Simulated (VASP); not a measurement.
Level of theory: revTPSS meta-GGA, VASP's PBE PAW potentials (set 64) (plane waves; VASP 6.6.1).

VASP ran on this input.

File KPOINTS:
```
Automatic mesh
0
G
 13 13 13
0 0 0
```

POSCAR:
```
LiH
1
    0.0000000000     1.9686072056     1.9686072056
    1.9686072056     0.0000000000     1.9686072056
    1.9686072056     1.9686072056     0.0000000000
Li H
1 1
Direct
  0.0000000000   0.0000000000   0.0000000000
  0.5000000000   0.5000000000   0.5000000000
```

**KPOINTS_OPT**
```
k-points along high-symmetry lines
10
Line-mode
Reciprocal
  0.000000   0.000000   0.000000 ! GAMMA
  0.500000   0.000000   0.500000 ! X

  0.500000   0.000000   0.500000 ! X
  0.625000   0.250000   0.625000 ! U

  0.375000   0.375000   0.750000 ! K
  0.000000   0.000000   0.000000 ! GAMMA

  0.000000   0.000000   0.000000 ! GAMMA
  0.500000   0.500000   0.500000 ! L

  0.500000   0.500000   0.500000 ! L
  0.500000   0.250000   0.750000 ! W

  0.500000   0.250000   0.750000 ! W
  0.500000   0.000000   0.500000 ! X
```

**INCAR**
```
LORBIT  =  11
LCHARG  =  .FALSE.
SYSTEM  =  LiH
LASPH  =  .TRUE.   # aspherical one-centre terms
LREAL  =  .FALSE.
PREC  =  Accurate
ISMEAR  =  -5   # tetrahedra, Bloechl
NEDOS  =  601
ENCUT  =  520   # plane-wave cut-off (eV)
LMIXTAU  =  .TRUE.
LWAVE  =  .FALSE.
NELM  =  100   # most electronic steps
METAGGA  =  RTPSS
ALGO  =  Normal
ISIF  =  2   # forces and stress, cell fixed
EDIFF  =  1E-7   # SCF stop (eV)
```

POTCAR, in this order: Li_sv H (PBE.64 set). Program: vasp_std.

**Question.** What does the run give for the energy per atom (σ→0), band gap (over mesh and band path)?

**Answer.** 
The energy per atom (σ→0) is -3.659 eV/atom and the band gap (over mesh and band path) is 3.66 eV.

File OSZICAR:
```
...
DAV:  28    -0.731839111152E+01   -0.28115E-04   -0.47947E-05  1008   0.853E-02    0.831E-03
DAV:  29    -0.731839811779E+01   -0.70063E-05   -0.23970E-06  1488   0.255E-02    0.482E-03
DAV:  30    -0.731840485575E+01   -0.67380E-05   -0.67304E-06  1194   0.452E-02    0.168E-03
DAV:  31    -0.731840555355E+01   -0.69780E-06   -0.29655E-07  1050   0.942E-03    0.324E-04
DAV:  32    -0.731840524913E+01    0.30442E-06   -0.27696E-08  1104   0.296E-03    0.167E-04
DAV:  33    -0.731840521382E+01    0.35309E-07   -0.23992E-09   510   0.699E-04
   1 F= -.73184052E+01 E0= -.73184052E+01  d E =0.000000E+00
       N       E                     dE             ncg
```

The compound is LiH in the rock salt structure. It was relaxed first, which changed the volume by -10 %.
